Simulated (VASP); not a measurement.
# CuPt (P4_2/mmc) in VASP: settings compared

CuPt is run at these levels: r2SCAN, r2SCAN+U; tasks: single point.

All numbers are computed with VASP 6.6.1; they aren't measurements. Logs are shortened: lines on timing, memory, paths and dates and some standing lists are left out, and cuts for length are marked.

### 1 The cell of the first run

The structure is tetragonal, space group P4_2/mmc (No. 131). Conventional cell: a = 3.192 Å, b = 3.192 Å, c = 5.611 Å, α = 90.00°, β = 90.00°, γ = 90.00°. Pt (site symmetry mmm) has 4 Cu at 2.12 Å within 2.8 Å. Cu (site symmetry -4m2) has 4 Pt at 2.12 Å and 2 Cu at 2.81 Å within 2.9 Å.

### 2 Single point, r2SCAN

POSCAR reads:

```
CuPt
1.0
    3.1917900000      0.0000000000      0.0000000000
    0.0000000000      3.1917900000      0.0000000000
    0.0000000000      0.0000000000      5.6109280000
Pt Cu
2 2
Direct
    0.0000000000      0.5000000000      0.0000000000
    0.5000000000      0.0000000000      0.5000000000
    0.0000000000      0.0000000000      0.2500000000
    0.0000000000      0.0000000000      0.7500000000
```

INCAR.step1 reads:

```
  PREC = Accurate
  ENCUT = 520
  ISMEAR = -1
  SIGMA = 0.1
  LREAL = F
  LASPH = T
  NELM = 100
  NBANDS = 29
  GGA = PE
  ALGO = Normal
  EDIFF = 1E-4
  LWAVE = T
  LCHARG = F
```

INCAR.step2 reads:

```
  PREC = Accurate
  ENCUT = 520
  EDIFF = 1E-6
  ISMEAR = -1
  SIGMA = 0.1
  LREAL = F
  LASPH = T
  NELM = 100
  ALGO = Normal
  ISIF = 2
  LWAVE = F
  LCHARG = F
  METAGGA = R2SCAN
  LMIXTAU = T
  NBANDS = 29
  ISTART = 1
```

KPOINTS reads:

```
Automatic mesh
0
Gamma
  6 6 3
```

Potentials or basis: VASP PAW PBE potentials, release 64 (Pt, Cu).

The run is started by

```sh
$ cat potpaw_PBE.64/Pt/POTCAR potpaw_PBE.64/Cu/POTCAR > POTCAR
$ cp INCAR.step1 INCAR
$ mpirun -np 1 vasp_std > vasp.out
$ cp INCAR.step2 INCAR
$ mpirun -np 1 vasp_std > vasp.out
```

OUTCAR:

```text
PREC = Accurate
   ENCUT = 520
   EDIFF = 1E-6
   ISMEAR = -1
   LREAL = F
   LASPH = T
   NELM = 100
   ISIF = 2
   METAGGA = R2SCAN
   ISTART = 1

 ion  position               nearest neighbor table
   1  0.000  0.500  0.000-   3 2.12   4 2.12   3 2.12   4 2.12
   2  0.500  0.000  0.500-   3 2.12   4 2.12   3 2.12   4 2.12
   3  0.000  0.000  0.250-   1 2.12   2 2.12   1 2.12   2 2.12
   4  0.000  0.000  0.750-   1 2.12   2 2.12   1 2.12   2 2.12

  LATTYP: Found a simple tetragonal cell.
 ALAT       =     3.1917900000
 C/A-ratio  =     1.7579251768

  Lattice vectors:

 A1 = (   3.1917900000,   0.0000000000,   0.0000000000)
 A2 = (   0.0000000000,   3.1917900000,   0.0000000000)
 A3 = (   0.0000000000,   0.0000000000,   5.6109280000)

Analysis of symmetry for initial positions (statically):
=====================================================================
 Subroutine PRICEL returns:
 Original cell was already a primitive cell.

 Routine SETGRP: Setting up the symmetry group for a
 simple tetragonal supercell.

 Subroutine GETGRP returns: Found 16 space group operations
 (whereof  8 operations were pure point group operations)
 out of a pool of 16 trial point group operations.

The static configuration has the point symmetry D_2h.
 The point group associated with its full space group is D_4h.

Analysis of symmetry for dynamics (positions and initial velocities):
=====================================================================
 Subroutine PRICEL returns:
 Original cell was already a primitive cell.

 Routine SETGRP: Setting up the symmetry group for a
 simple tetragonal supercell.

 Subroutine GETGRP returns: Found 16 space group operations
 (whereof  8 operations were pure point group operations)
 out of a pool of 16 trial point group operations.

The dynamic configuration has the point symmetry D_2h.
 The point group associated with its full space group is D_4h.

 Subroutine INISYM returns: Found 16 space group operations
 (whereof  8 operations are pure point group operations),
 and found     1 'primitive' translations

----------------------------------------------------------------------------------------

[... 78 lines left out ...]
   ions per type =               2   2
   NGX,Y,Z   is equivalent  to a cutoff of  12.50, 12.50, 12.44 a.u.
   NGXF,Y,Z  is equivalent  to a cutoff of  25.00, 25.00, 24.89 a.u.
 SYSTEM =  unknown system
   PREC   = accura    normal or accurate (medium, high low for compatibility)
   ISTART =      1    job   : 0-new  1-cont  2-samecut
   ICHARG =      0    charge: 1-file 2-atom 10-const
   ISPIN  =      1    spin polarized calculation?
   LNONCOLLINEAR =      F non collinear calculations
   LSORBIT =      F    spin-orbit coupling
   LASPH  =      T    aspherical Exc in radial PAW
   ENCUT  =  520.0 eV  38.22 Ry    6.18 a.u.   5.93  5.93 10.43*2*pi/ulx,y,z
   NELM   =    100;   NELMIN=  2; NELMDL=  0     # of ELM steps
   EDIFF  = 0.1E-05   stopping-criterion for ELM
   LREAL  =      F    real-space projection
[... 7 lines left out ...]
   TEBEG  =    0.0;   TEEND  =   0.0 temperature during run
   PSTRESS=    0.0 pullay stress
   NELECT =      42.0000    total number of electrons
   NUPDOWN=      -1.0000    fix difference up-down
   EMIN   =  10.00;   EMAX   =-10.00  energy-range for DOS
   EFERMI =   0.00;   METHOD = LEGACY
   ISMEAR =    -1;   SIGMA  =   0.10  broadening in eV -4-tet -1-fermi 0-gaus
   EFERMI_NEDOS =   21; number of points for ismear=-14 and -15
   IALGO  =     38    algorithm
   IMIX   =      4    mixing-type and parameters
     AMIX     =   0.40;   BMIX     =  1.00
     AMIX_MAG =   1.60;   BMIX_MAG =  1.00
  volume/ion in A,a.u.               =      14.29        96.44
  Fermi-wavevector in a.u.,A,eV,Ry     =   1.477260  2.791616 29.691939  2.182296
  Thomas-Fermi vector in A             =   2.591686
   LORBIT       =      0    0 simple, 1 ext, 2 COOP (PROOUT), +10 PAW based schemes
   METAGGA = R2SCAN    functional components
   LHFCALC =     F    Hartree Fock is set to
   AEXX    =    0.0000 exact exchange contribution
   IVDW    =     0    specifies the selected vdW correction
   LEPSILON=     F    determine dielectric tensor
   LRPA    =     F    only Hartree local field effects (RPA)
 non-spin polarized calculation
  energy-cutoff  :      520.00
  volume of cell :       57.16
 maximum number of plane-waves:      1568
 NGX is ok and might be reduce to    24
   NGX = 11   NGY = 11   NGZ = 21

 number of electron      42.0000053 magnetization

 Free energy of the ion-electron system (eV)
  ---------------------------------------------------
  ext. energy  EPLUGINS =         0.00000000
  ---------------------------------------------------
  free energy    TOTEN  =      -116.53608415 eV

  energy without entropy =     -116.39660924  energy(sigma->0) =     -116.46634670

 E-fermi :   8.4549     XC(G=0): -13.3882

 val. band max:        8.4485406674   @ k =   0.5000   0.3333   0.0000
 cond. band min:       8.5269960874   @ k =   0.5000   0.1667   0.3333
 fundamental gap:      0.0784554200
 Fermi energy:         8.4549461073

 k-point     1 :       0.0000    0.0000    0.0000
  band No.  band energies     occupation
      1      -1.2881      2.00000
      2       0.8719      2.00000
      3       1.5599      2.00000
      4       1.8331      2.00000
      5       1.8331      2.00000
      6       2.4464      2.00000
[... 629 lines left out ...]
     28      14.0490      0.00000
     29      21.5768      0.00000

------------------------ aborting loop because EDIFF is reached ----------------------------------------

  FORCE on cell =-STRESS in cart. coord.  units (eV):
  Direction    XX          YY          ZZ          XY          YZ          ZX
  --------------------------------------------------------------------------------------
  -------------------------------------------------------------------------------------
  Total       21.5610689     21.5610689     37.8860455      0.0000000      0.0000000      0.0000000
  in kB      604.3347333    604.3347333   1061.9071471      0.0000000      0.0000000      0.0000000
  external PRESSURE =     756.8588713 kB  Pullay stress =       0.0000000 kB

 VOLUME and BASIS-vectors are now :
 -----------------------------------------------------------------------------
  energy-cutoff  :      520.00
  volume of cell :       57.16
      direct lattice vectors                 reciprocal lattice vectors
     3.191790000  0.000000000  0.000000000     0.313303820  0.000000000  0.000000000
     0.000000000  3.191790000  0.000000000     0.000000000  0.313303820  0.000000000
     0.000000000  0.000000000  5.610928000     0.000000000  0.000000000  0.178223638

 POSITION                                       TOTAL-FORCE (eV/Angst)
 -----------------------------------------------------------------------------------
      0.00000      1.59590      0.00000         0.000000      0.000000     -0.000000
      1.59590      0.00000      2.80546         0.000000      0.000000     -0.000000
      0.00000      0.00000      1.40273         0.000000     -0.000000      0.000000
      0.00000      0.00000      4.20820        -0.000000      0.000000      0.000000
 -----------------------------------------------------------------------------------
    total drift:                                0.000000     -0.000000     -0.000000

  FREE ENERGIE OF THE ION-ELECTRON SYSTEM (eV)
  ---------------------------------------------------
  free  energy   TOTEN  =      -116.5360841500 eV

  energy  without entropy=     -116.3966092412  energy(sigma->0) =     -116.46634670
```

OUTCAR.step1:

```text
PREC = Accurate
   ENCUT = 520
   ISMEAR = -1
   LREAL = F
   LASPH = T
[... 863 lines left out ...]
      0.00000      1.59590      0.00000         0.000000      0.000000     -0.000000
      1.59590      0.00000      2.80546         0.000000      0.000000     -0.000000
      0.00000      0.00000      1.40273         0.000000     -0.000000      0.000000
      0.00000      0.00000      4.20820        -0.000000      0.000000     -0.000000
 -----------------------------------------------------------------------------------
    total drift:                                0.000000      0.000000     -0.000000

  FREE ENERGIE OF THE ION-ELECTRON SYSTEM (eV)
  ---------------------------------------------------
  free  energy   TOTEN  =       -11.0225153813 eV

  energy  without entropy=      -10.8763573053  energy(sigma->0) =      -10.94943634
```

It took 3.3 min on 1 thread of Intel Xeon 8259CL, shared host; peak memory 0.19 GiB.

What came out:

| Quantity | Value |
| --- | --- |
| Free energy | -116.5361 eV |
| Pressure | 75.7 GPa |
| Band gap on the k mesh | zero (bands 21 and 22 overlap by 1.47 eV) |

Stress tensor (GPa, compression positive):
```
 60.43   0.00   0.00
  0.00  60.43   0.00
  0.00   0.00 106.19
```

Levels at points of the mesh, in eV from the Fermi level:
| k point | band 18 | band 19 | band 20 | band 21 | band 22 | band 23 | band 24 | band 25 |
| --- | --- | --- | --- | --- | --- | --- | --- | --- |
| (0.00, 0.00, 0.00) | -1.55 | -0.64 | -0.30 | 0.32 | 0.32 | 1.00 | 6.83 | 6.83 |
| (0.50, 0.00, 0.00) | -1.62 | -0.98 | -0.90 | -0.38 | -0.06 | 2.18 | 4.24 | 4.92 |
| (0.50, 0.50, 0.00) | -0.92 | -0.27 | -0.07 | -0.07 | 2.55 | 3.07 | 3.07 | 3.19 |

Caveat: the k points lie up to 0.37 Å⁻¹ apart, too coarse for converged energies and pressures of a metal; the PAW data sets were made with another functional, which shifts forces and pressure a little; spin-orbit coupling is left out, which moves the levels of the heavy elements.

(Continued in part 2 of 2.)
